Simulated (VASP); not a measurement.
# Li2GePbS4 (P1) in VASP: further runs

One crystal, Li2GePbS4, is run at these levels: PBE; tasks: single point, molecular dynamics.

Everything below comes from runs of VASP 6.6.1. Logs are shortened: lines on timing, memory, paths and dates and some standing lists are left out, and cuts for length are marked.

## (1) The structure

The typed cell holds 8 atoms: a = 6.114 Å, b = 6.115 Å, c = 6.115 Å, α = 114.52°, β = 114.51°, γ = 99.80°.

The cell was built by a generator and needn't be a form met in nature.

## (2) Single point, PBE

INCAR

```
SYSTEM = Li2GePbS4
PREC = Accurate
ENCUT = 520
EDIFF = 1E-6
ISMEAR = -1
SIGMA = 0.05
LREAL = .FALSE.
LASPH = .TRUE.
NELM = 100
ALGO = Normal
ISIF = 2
LWAVE = .FALSE.
LCHARG = .FALSE.
GGA = PE
NBANDS = 39
```

KPOINTS

```
regular mesh
0
G
  3 3 3
  0 0 0
```

POSCAR

```
Li2GePbS4
1.0
   -3.3071070000      3.3068940000      3.9382340000
    3.3072000000     -3.3075710000      3.9388820000
    3.3075040000      3.3079680000     -3.9388030000
Pb Ge S Li
1 1 4 2
Direct
    0.9673844347      0.9680410691      0.9835599329
    0.5013305857      0.4867619528      0.9845988876
    0.4748604756      0.4700878493      0.6073546299
    0.5293704531      0.1480031016      0.0364606887
    0.8412866150      0.8608852866      0.3976627189
    0.1352021127      0.5320319348      0.0247944790
    0.7685807102      0.2627663852      0.5169797702
    0.2123857843      0.7017673333      0.4858079051
```

Potentials or basis: VASP PAW PBE potentials, release 64 (Pb_d, Ge_d, S, Li_sv).

The run is started by

```console
> cat potpaw_PBE.64/Pb_d/POTCAR potpaw_PBE.64/Ge_d/POTCAR potpaw_PBE.64/S/POTCAR potpaw_PBE.64/Li_sv/POTCAR > POTCAR
> mpirun -np 1 vasp_std > vasp.out
```

OUTCAR:

```text
SYSTEM = Li2GePbS4
   PREC = Accurate
   ENCUT = 520
   EDIFF = 1E-6
   ISMEAR = -1
   LREAL = .FALSE.
   LASPH = .TRUE.
   NELM = 100
   ISIF = 2
   GGA = PE

 ion  position               nearest neighbor table
   1  0.967  0.968  0.984-   3 2.99   5 3.07   6 3.08   4 3.15   5 3.20   4 3.26   3 3.29   6 3.30

   2  0.501  0.487  0.985-   3 2.20   4 2.25   5 2.27   6 2.40
   3  0.475  0.470  0.607-   2 2.20   8 2.41   7 2.48   1 2.99   1 3.29
   4  0.529  0.148  0.036-   2 2.25   7 2.37   1 3.15   1 3.26
   5  0.841  0.861  0.398-   2 2.27   7 2.43   8 2.56   1 3.07   1 3.20
   6  0.135  0.532  0.025-   8 2.36   2 2.40   7 2.47   1 3.08   1 3.30
   7  0.769  0.263  0.517-   4 2.37   5 2.43   6 2.47   3 2.48
   8  0.212  0.702  0.486-   6 2.36   3 2.41   5 2.56

  LATTYP: Found a triclinic cell.
 ALAT       =    12.7082847211
 B/A-ratio  =     0.6198410094
 C/A-ratio  =     0.5205032904
 COS(alpha) =     0.0000237443
 COS(beta)  =     0.2602424821
 COS(gamma) =     0.9298124483

  Lattice vectors:

 A1 = (  -3.3072930000,   3.3082480000, -11.8159980000)
 A2 = (  -0.0000930000,   0.0006770000,  -7.8771160000)
 A3 = (  -6.6147040000,  -0.0003970000,  -0.0000790000)

Analysis of symmetry for initial positions (statically):
=====================================================================
 Subroutine PRICEL returns:
 Original cell was already a primitive cell.

 Routine SETGRP: Setting up the symmetry group for a
 triclinic supercell.

 Subroutine GETGRP returns: Found  1 space group operations
 (whereof  1 operations were pure point group operations)
 out of a pool of  2 trial point group operations.

The static configuration has the point symmetry C_1 .

Analysis of symmetry for dynamics (positions and initial velocities):
=====================================================================
 Subroutine PRICEL returns:
 Original cell was already a primitive cell.

 Routine SETGRP: Setting up the symmetry group for a
 triclinic supercell.

 Subroutine GETGRP returns: Found  1 space group operations
 (whereof  1 operations were pure point group operations)
 out of a pool of  2 trial point group operations.

The dynamic configuration has the point symmetry C_1 .

 Subroutine INISYM returns: Found  1 space group operations
 (whereof  1 operations are pure point group operations),
 and found     1 'primitive' translations

[... 97 lines left out ...]
   EDIFFG = 0.1E-04   stopping-criterion for IOM
   NSW    =      0    number of steps for IOM
   IBRION =     -1    ionic relax: 0-MD 1-quasi-New 2-CG
   NFREE  =      0    steps in history (QN), initial steepest desc. (CG)
   ISIF   =      2    stress and relaxation
   ISYM   =      2    0-nonsym 1-usesym 2-fastsym
   POTIM  = 0.5000    time-step for ionic-motion
   TEBEG  =    0.0;   TEEND  =   0.0 temperature during run
   PSTRESS=    0.0 pullay stress
   NELECT =      58.0000    total number of electrons
   NUPDOWN=      -1.0000    fix difference up-down
   EMIN   =  10.00;   EMAX   =-10.00  energy-range for DOS
   EFERMI =   0.00;   METHOD = LEGACY
   ISMEAR =    -1;   SIGMA  =   0.05  broadening in eV -4-tet -1-fermi 0-gaus
   EFERMI_NEDOS =   21; number of points for ismear=-14 and -15
   IALGO  =     38    algorithm
   IMIX   =      4    mixing-type and parameters
     AMIX     =   0.40;   BMIX     =  1.00
     AMIX_MAG =   1.60;   BMIX_MAG =  1.00
  volume/ion in A,a.u.               =      21.54       145.37
  Fermi-wavevector in a.u.,A,eV,Ry     =   1.138749  2.151924 17.643346  1.296749
  Thomas-Fermi vector in A             =   2.275453
   LORBIT       =      0    0 simple, 1 ext, 2 COOP (PROOUT), +10 PAW based schemes
   GGA     = PE    functional components
   LHFCALC =     F    Hartree Fock is set to
   AEXX    =    0.0000 exact exchange contribution
   IVDW    =     0    specifies the selected vdW correction
   LEPSILON=     F    determine dielectric tensor
   LRPA    =     F    only Hartree local field effects (RPA)
 non-spin polarized calculation
  energy-cutoff  :      520.00
  volume of cell :      172.33
 maximum number of plane-waves:      4655
 NGX is ok and might be reduce to    48
   NGX = 23   NGY = 23   NGZ = 23

 number of electron      57.9999995 magnetization

 Free energy of the ion-electron system (eV)
  ---------------------------------------------------
  ext. energy  EPLUGINS =         0.00000000
  ---------------------------------------------------
  free energy    TOTEN  =       -34.61739171 eV

  energy without entropy =      -34.61739171  energy(sigma->0) =      -34.61739171

 E-fermi :   4.0912     XC(G=0):  -9.0148

 val. band max:        2.9869269456   @ k =   0.3333  -0.3333   0.3333
 cond. band min:       5.1691628155   @ k =   0.3333   0.3333   0.3333
 fundamental gap:      2.1822358699
 Fermi energy:         4.0912307257

 k-point     1 :       0.0000    0.0000    0.0000
  band No.  band energies     occupation
      1     -41.7556      2.00000
      2     -41.5054      2.00000
      3     -21.3056      2.00000
      4     -21.3026      2.00000
      5     -21.2846      2.00000
      6     -21.2572      2.00000
[... 577 lines left out ...]
     38       9.5589      0.00000
     39      10.7904      0.00000

------------------------ aborting loop because EDIFF is reached ----------------------------------------

  FORCE on cell =-STRESS in cart. coord.  units (eV):
  Direction    XX          YY          ZZ          XY          YZ          ZX
  --------------------------------------------------------------------------------------
  -------------------------------------------------------------------------------------
  Total       -0.9514476     -0.7245486     -1.0719984      0.8086115     -0.2972553      0.5901626
  in kB       -8.8455943     -6.7361179     -9.9663535      7.5176487     -2.7635780      5.4867328
  external PRESSURE =      -8.5160219 kB  Pullay stress =       0.0000000 kB

 VOLUME and BASIS-vectors are now :
 -----------------------------------------------------------------------------
  energy-cutoff  :      520.00
  volume of cell :      172.33
      direct lattice vectors                 reciprocal lattice vectors
    -3.307107000  3.306894000  3.938234000    -0.000010590  0.151185655  0.126963010
     3.307200000 -3.307571000  3.938882000     0.151176828  0.000001847  0.126948231
     3.307504000  3.307968000 -3.938803000     0.151169272  0.151165662  0.000011207

 POSITION                                       TOTAL-FORCE (eV/Angst)
 -----------------------------------------------------------------------------------
      3.25539      3.25076      3.74874         0.061558      0.078190      0.146055
      3.20843      3.30487      0.01351         1.341304      0.167471     -1.024487
      1.99309      2.02457      1.32948        -0.035217      0.002021     -0.349518
     -1.14061      1.38165      2.52414        -0.553121     -0.482680      0.386588
      1.38017      1.25006      5.13779        -0.394169      0.191637      0.083641
      1.39442     -1.23062      2.53041        -0.959193     -0.054035      0.756682
      0.03716      3.38265      2.02557         0.136062      0.113005     -0.164731
      3.22531     -0.01177      1.68710         0.402776     -0.015608      0.165770
 -----------------------------------------------------------------------------------
    total drift:                               -0.000098     -0.000558     -0.000191

  FREE ENERGIE OF THE ION-ELECTRON SYSTEM (eV)
  ---------------------------------------------------
  free  energy   TOTEN  =       -34.6173917073 eV

  energy  without entropy=      -34.6173917072  energy(sigma->0) =      -34.61739171
```

Run time: 64 s. Hardware: 1 thread of AMD EPYC 9R45 (Zen 5), shared host; peak memory 0.34 GiB.

Results:

| Property | Result |
| --- | --- |
| Free energy | -34.6174 eV |
| Largest force | 1.696 eV/Å |
| Band gap on the k mesh | 2.18 eV, indirect (least direct gap 2.44 eV) |

Forces in eV/Å, atoms in the order of the input:
```
Pb   0.062  0.078  0.146
Ge   1.341  0.167 -1.024
S   -0.035  0.002 -0.350
S   -0.553 -0.483  0.387
S   -0.394  0.192  0.084
S   -0.959 -0.054  0.757
Li   0.136  0.113 -0.165
Li   0.403 -0.016  0.166
```

Levels at points of the mesh, in eV from the valence-band top:
| k point | band 25 | band 26 | band 27 | band 28 | band 29 | band 30 | band 31 | band 32 | band 33 | band 34 |
| --- | --- | --- | --- | --- | --- | --- | --- | --- | --- | --- |
| (0.00, 0.00, 0.00) | -1.16 | -1.01 | -0.79 | -0.46 | -0.37 | 3.21 | 3.88 | 4.61 | 5.01 | 5.10 |

Caveat: the k mesh is coarse (spacing up to 0.45 Å⁻¹), so the values aren't converged; the cutoff is under 1.25 times the usual one of these potentials, so pressure, stress and relaxed cells hold a basis-set (Pulay) error; spin-orbit coupling is left out, which as a rule narrows the gap of such compounds by several tenths of an eV; an odd mesh through Γ misses points on the zone boundary, where band edges often lie; forces of over 1 eV/Å show positions far from the minimum, so gaps and moduli don't describe the material at rest.

## (3) Single point, PBE

INCAR

```
  PREC = Accurate
  ENCUT = 520
  EDIFF = 1E-6
  ISMEAR = -1
  SIGMA = 0.05
  LREAL = False
  LASPH = True
  NELM = 80
  ALGO = Normal
  ISIF = 2
  LWAVE = False
  LCHARG = False
  GGA = PE
  NBANDS = 39
```

KPOINTS

```
regular mesh
0
Gamma
  3 3 3
```

POSCAR

```
Li2GePbS4
1.0
   -3.3071070000      3.3068940000      3.9382340000
    3.3072000000     -3.3075710000      3.9388820000
    3.3075040000      3.3079680000     -3.9388030000
Pb Ge S Li
1 1 4 2
Direct
    0.9697743663      0.9686099974      0.9820960494
    0.4971086069      0.4838048592      0.9968293080
    0.4641432671      0.4774148859      0.5864428091
    0.5337790580      0.1507759261      0.0280169930
    0.8445094183      0.8549700463      0.4007130669
    0.1389472753      0.5271958923      0.0208665664
    0.7535530135      0.2475300507      0.5608114342
    0.1972026984      0.7339781853      0.4973508028
```

Potentials or basis: VASP PAW PBE potentials, release 64 (Pb_d, Ge_d, S, Li_sv).

The run is started by

```console
> cat potpaw_PBE.64/Pb_d/POTCAR potpaw_PBE.64/Ge_d/POTCAR potpaw_PBE.64/S/POTCAR potpaw_PBE.64/Li_sv/POTCAR > POTCAR
> mpirun -np 1 vasp_std > vasp.out
```

Run time: 60 s. Hardware: 1 thread of AMD EPYC 9R45 (Zen 5), shared host; peak memory 0.34 GiB.

The run converged. Its results:

* Free energy: -34.5514 eV
* Largest force: 1.831 eV/Å
* Band gap on the k mesh: 2.09 eV, indirect (least direct gap 2.39 eV)

Forces in eV/Å, atoms in the order of the input:
```
Pb   0.097  0.064 -0.035
Ge   0.509 -1.140  0.628
S    0.870  1.087 -1.190
S   -0.836  0.213 -0.277
S   -0.013 -0.232  0.147
S   -0.287 -0.045  0.451
Li  -0.179 -0.383  0.070
Li  -0.161  0.436  0.207
```

Levels at points of the mesh, in eV from the valence-band top:
```csv
k point,band 25,band 26,band 27,band 28,band 29,band 30,band 31,band 32,band 33,band 34
"(0.00, 0.00, 0.00)",-1.12,-1.04,-0.81,-0.54,-0.26,3.06,3.87,4.62,5.04,5.20
```

Caveat: the k mesh is coarse (spacing up to 0.45 Å⁻¹), so the values aren't converged; the cutoff is under 1.25 times the usual one of these potentials, so pressure, stress and relaxed cells hold a basis-set (Pulay) error; spin-orbit coupling is left out, which as a rule narrows the gap of such compounds by several tenths of an eV; an odd mesh through Γ misses points on the zone boundary, where band edges often lie; forces of over 1 eV/Å show positions far from the minimum, so gaps and moduli don't describe the material at rest.

## (4) Molecular dynamics, PBE

INCAR

```
PREC = Accurate ; ENCUT = 520
EDIFF = 1E-5 ; ISMEAR = -1
SIGMA = 0.05 ; LREAL = False
LASPH = True ; NELM = 60
ALGO = Fast ; ISIF = 2
LWAVE = False ; LCHARG = False
GGA = PE ; IBRION = 0
NSW = 30 ; POTIM = 1.0
TEBEG = 300.0 ; TEEND = 300.0
ISYM = 0 ; NELMIN = 4
RANDOM_SEED = 518321 0 0 ; MDALGO = 1
ANDERSEN_PROB = 0.0
```

KPOINTS is that of step 3.

POSCAR

```
Li2GePbS4
1.0
   -3.3071070000      3.3068940000      3.9382340000
    3.3072000000     -3.3075710000      3.9388820000
    3.3075040000      3.3079680000     -3.9388030000
Pb Ge S Li
1 1 4 2
Direct
    0.9663700000      0.9679290000      0.9844430000
    0.5012640000      0.4900950000      0.9817610000
    0.4786630000      0.4644450000      0.6201180000
    0.5263580000      0.1436500000      0.0342780000
    0.8412970000      0.8622820000      0.3949090000
    0.1370950000      0.5327330000      0.0206210000
    0.7731820000      0.2695600000      0.4976350000
    0.2263260000      0.6999240000      0.4916060000
```

The run is started by

```console
> cat potpaw_PBE.64/Pb_d/POTCAR potpaw_PBE.64/Ge_d/POTCAR potpaw_PBE.64/S/POTCAR potpaw_PBE.64/Li_sv/POTCAR > POTCAR
> mpirun -np 1 vasp_std > vasp.out
```

Run time: 15 min. Hardware: 1 thread of AMD EPYC 9R45 (Zen 5), shared host; peak memory 0.46 GiB.

The path:
```
step  potential energy change (eV)  largest force (eV/Å)  pressure (GPa)  volume (Å³)  temperature (K)
   1                        0.0000                3.1514            0.06       172.33              302
   2                       -0.0068                3.1478           -0.02       172.33              310
   3                       -0.0159                3.1248           -0.06       172.33              320
   4                       -0.0274                3.0883           -0.08       172.33              332
   5                       -0.0410                3.0350           -0.11       172.33              347
   6                       -0.0565                2.9611           -0.16       172.33              364
   7                       -0.0732                2.8710           -0.21       172.33              383
   8                       -0.0909                2.7672           -0.25       172.33              402
   9                       -0.1089                2.6517           -0.30       172.33              422
  10                       -0.1268                2.5242           -0.34       172.33              442
  11                       -0.1440                2.3864           -0.38       172.33              462
  12                       -0.1603                2.2406           -0.42       172.33              480
  13                       -0.1751                2.0890           -0.45       172.33              496
  14                       -0.1881                1.9335           -0.47       172.33              510
  15                       -0.1991                1.7750           -0.48       172.33              523
  16                       -0.2080                1.6163           -0.50       172.33              532
  17                       -0.2147                1.4587           -0.49       172.33              540
  18                       -0.2191                1.3040           -0.49       172.33              545
  19                       -0.2213                1.1562           -0.47       172.33              548
  20                       -0.2215                1.0177           -0.45       172.33              548
  21                       -0.2198                1.0218           -0.42       172.33              546
  22                       -0.2164                1.0947           -0.39       172.33              542
  23                       -0.2115                1.1610           -0.35       172.33              537
  24                       -0.2053                1.2180           -0.30       172.33              530
  25                       -0.1980                1.2658           -0.26       172.33              522
  26                       -0.1897                1.3037           -0.21       172.33              513
  27                       -0.1806                1.3338           -0.14       172.33              503
  28                       -0.1708                1.3550           -0.10       172.33              492
  29                       -0.1604                1.3696           -0.03       172.33              481
  30                       -0.1496                1.3773            0.01       172.33              469
```

Caveat: the k mesh is coarse (spacing up to 0.45 Å⁻¹), so the values aren't converged; the cutoff is under 1.25 times the usual one of these potentials, so pressure, stress and relaxed cells hold a basis-set (Pulay) error. Spin-orbit coupling is left out, which matters for the levels of Pb.
